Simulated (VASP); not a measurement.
Input:

```yaml
crystal:
  lattice:
    - [0.00000, 2.02273, 2.02273]
    - [2.02273, 0.00000, 2.02273]
    - [2.02273, 2.02273, 0.00000]
  atoms:
    - { symbol: Ag, position: [0.00000, 0.00000, 0.00000] }
```

Computed with PBEsol GGA, VASP's PBE PAW potentials (set 64) (plane waves; VASP). Settings: 480 eV cut-off, 18×18×18 Γ-centred mesh, first-order Methfessel-Paxton smearing of 0.10 eV, potentials Ag.

Stress in GPa, positive for a compressed cell; the cube axes lie along x, y and z, and the ions stay on their sites.

```tsv
strain	σxx	σyy	σzz
none	0.67	0.67	0.67
εxx = +0.5 %, εyy = +0.5 %	-0.58	-0.58	-0.40
εxx = -0.5 %, εyy = -0.5 %	2.02	2.02	1.78
εxx = +1.0 %, εyy = +1.0 %	-1.76	-1.76	-1.40
εxx = -1.0 %, εyy = -1.0 %	3.49	3.49	2.91
εxx = +1.5 %, εyy = +1.5 %	-2.88	-2.88	-2.32
εxx = -1.5 %, εyy = -1.5 %	5.04	5.04	4.12
εxx = +2.0 %, εyy = +2.0 %	-3.92	-3.92	-3.19
εxx = -2.0 %, εyy = -2.0 %	6.61	6.61	5.51
```

Q: Fit C11 and C12 to these rows, and predict the stress for εxx = -3.0 %, εyy = -3.0 %.

A: Least squares on Δσ_i = −C11 ε_i − C12 (ε_j + ε_k) over all components shown gives C11 = 155 GPa and C12 = 108 GPa, and so σxx, σyy, σzz = 8.57, 8.57, 7.16 GPa. The run gave 10.14, 10.14, 8.47 GPa; the difference holds the non-linear terms and numerical noise.

Left out are shears, moved atoms, failed runs and, from the fit, strains over 2.5 %.

The compound is Ag in the fcc structure.
